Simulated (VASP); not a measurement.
TiS$_{2}$ (1T layered) relaxed at rising pressure, in one space group throughout; other phases were not tried. The pressures are those reached. All values below come from PBEsol GGA, VASP's PBE PAW potentials (set 64) (plane waves; VASP).

Without a dispersion term in the relaxation, distances and binding between the weakly bound layers, chains or molecules are unreliable, and so is what depends on them.

```tsv
P (GPa)	V (Å³/atom)	k-mesh
0.05	18.121	11×11×6
5.02	16.474	11×11×6
9.99	15.534	11×11×6
20.00	14.244	11×11×6
29.88	13.354	12×12×6
```

A change of mesh leaves a small step in the series.

### Question
Fit an equation of state and predict the volume at 44.86 GPa.

### Answer
Least squares on the third-order Birch-Murnaghan form, P = (3B0/2)(y⁷ − y⁵)[1 + (3/4)(B′ − 4)(y² − 1)] with y = (V0/V)^(1/3), gives V0 = 18.096 Å³/atom, B0 = 43 GPa and B′ = 5.4, and so 12.438 Å³/atom. The run gave 12.348 Å³/atom, -0.7 % from the fit.

Pressures at which the relaxation failed are left out.

The compound is TiS2 in the 1T layered structure.
